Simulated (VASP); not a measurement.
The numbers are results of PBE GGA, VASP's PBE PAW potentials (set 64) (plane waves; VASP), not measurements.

The input files of a VASP run:

**INCAR**
```
SYSTEM = CoSi2
PREC = Accurate; ENCUT = 480; LREAL = .False.
LASPH = .True.
EDIFF = 1E-7; NELM = 100; ALGO = Normal
LMAXMIX = 4
ISMEAR = 1; SIGMA = 0.1
GGA = PE
ISIF = 2
LWAVE = .False.; LCHARG = .False.
```

File POSCAR:
```
CoSi2
5.3573940
  0.0000000000   0.5000000071   0.5000000071
  0.5000000071   0.0000000000   0.5000000071
  0.5000000071   0.5000000071   0.0000000000
Co Si
1 2
Cartesian
  0.0000000000   0.0000000000   0.0000000000
  0.2500000036   0.2500000036   0.2873315868
  0.7500000107   0.7500000107   0.7500000107
```

**KPOINTS**
```
Automatic mesh
0
Gamma
10 10 10
0 0 0
```

POTCAR, in this order: Co Si (PBE.64 set). Program: vasp_std.

Output of the run:

File OUTCAR:
```
 ion  position               nearest neighbor table
   1  0.000  0.000  0.000-   2 2.21   2 2.21   3 2.32   3 2.32   3 2.32   3 2.32   2 2.44   2 2.44
  LATTYP: Found a face centered cubic cell.
 ALAT       =     5.3573940764
 Subroutine PRICEL returns:
 Original cell was already a primitive cell.
 Subroutine GETGRP returns: Found  4 space group operations
The static configuration has the point symmetry C_2v.
The dynamic configuration has the point symmetry C_2v.
 Subroutine INISYM returns: Found  4 space group operations
 Subroutine IBZKPT returns following result:
 Found    171 irreducible k-points:

 Following reciprocal coordinates:
            Coordinates               Weight
  0.000000  0.000000  0.000000      1.000000
  0.100000  0.000000  0.000000      4.000000
  0.000000  0.000000  0.100000      4.000000
  0.200000  0.000000  0.000000      4.000000
  0.000000  0.000000  0.200000      4.000000
  0.300000  0.000000  0.000000      4.000000
  0.000000  0.000000  0.300000      4.000000
  0.400000  0.000000  0.000000      4.000000
  0.000000  0.000000  0.400000      4.000000
  0.500000  0.000000  0.000000      2.000000
...
```

OSZICAR:
```
       N       E                     dE             d eps       ncg     rms          rms(c)
DAV:   1     0.691847387682E+02    0.69185E+02   -0.67589E+03  4104   0.126E+03
DAV:   2    -0.163196298093E+02   -0.85504E+02   -0.80129E+02  4144   0.251E+02
DAV:   3    -0.204366466574E+02   -0.41170E+01   -0.39645E+01  5312   0.630E+01
DAV:   4    -0.205367243079E+02   -0.10008E+00   -0.99730E-01  4956   0.948E+00
DAV:   5    -0.205396807073E+02   -0.29564E-02   -0.29557E-02  5416   0.168E+00    0.145E+01
DAV:   6    -0.240870405958E+02   -0.35474E+01   -0.40084E+01  5084   0.136E+02    0.177E+01
DAV:   7    -0.191304564299E+02    0.49566E+01   -0.16838E+01  5408   0.108E+02    0.357E+00
DAV:   8    -0.191605187566E+02   -0.30062E-01   -0.11360E+00  4932   0.919E+00    0.197E+00
DAV:   9    -0.191233402131E+02    0.37179E-01   -0.11918E-01  5220   0.734E+00    0.459E-01
DAV:  10    -0.191233515952E+02   -0.11382E-04   -0.61851E-03  4968   0.837E-01    0.570E-02
DAV:  11    -0.191233519831E+02   -0.38789E-06   -0.28776E-04  6260   0.269E-01    0.380E-02
DAV:  12    -0.191233697559E+02   -0.17773E-04   -0.43860E-05  4556   0.817E-02    0.139E-02
DAV:  13    -0.191233705953E+02   -0.83941E-06   -0.24462E-06  5356   0.130E-02    0.452E-03
DAV:  14    -0.191233708349E+02   -0.23967E-06   -0.33788E-07  4544   0.541E-03    0.171E-03
DAV:  15    -0.191233708701E+02   -0.35170E-07   -0.36712E-08  3012   0.414E-03
   1 F= -.19123371E+02 E0= -.19123124E+02  d E =-.740753E-03
```

### OUTCAR
```
------------------------ aborting loop because EDIFF is reached ----------------------------------------
  FORCE on cell =-STRESS in cart. coord.  units (eV):
  Direction    XX          YY          ZZ          XY          YZ          ZX
  --------------------------------------------------------------------------------------
  Total        0.4904571      0.4904571      0.8317223     -1.7976135      0.0000000      0.0000000
  in kB       20.4414089     20.4414089     34.6647533    -74.9214414      0.0000000      0.0000000
  external PRESSURE =      25.1825237 kB  Pullay stress =       0.0000000 kB
  volume of cell :       38.44
      direct lattice vectors                 reciprocal lattice vectors
     0.000000000  2.678697038  2.678697038    -0.186657913  0.186657913  0.186657913
     2.678697038  0.000000000  2.678697038     0.186657913 -0.186657913  0.186657913
     2.678697038  2.678697038  0.000000000     0.186657913  0.186657913 -0.186657913
 POSITION                                       TOTAL-FORCE (eV/Angst)
 -----------------------------------------------------------------------------------
      0.00000      0.00000      0.00000         0.000000      0.000000      1.139317
      1.33935      1.33935      1.53935         0.000000      0.000000     -1.744301
      4.01805      4.01805      4.01805        -0.000000     -0.000000      0.604983
 -----------------------------------------------------------------------------------
    total drift:                               -0.000001     -0.000001     -0.000124
  FREE ENERGIE OF THE ION-ELECTRON SYSTEM (eV)
  ---------------------------------------------------
  free  energy   TOTEN  =       -19.1233708701 eV

  energy  without entropy=      -19.1226301171  energy(sigma->0) =      -19.12312395
```
(Selected blocks of OUTCAR.)

The compound is CoSi2 in the fluorite structure. This cell was strained or had an atom moved on purpose. The run is not spin-polarised, so no magnetic state was tried. The electron count is odd and the run is not spin-polarised, which forces a metal.
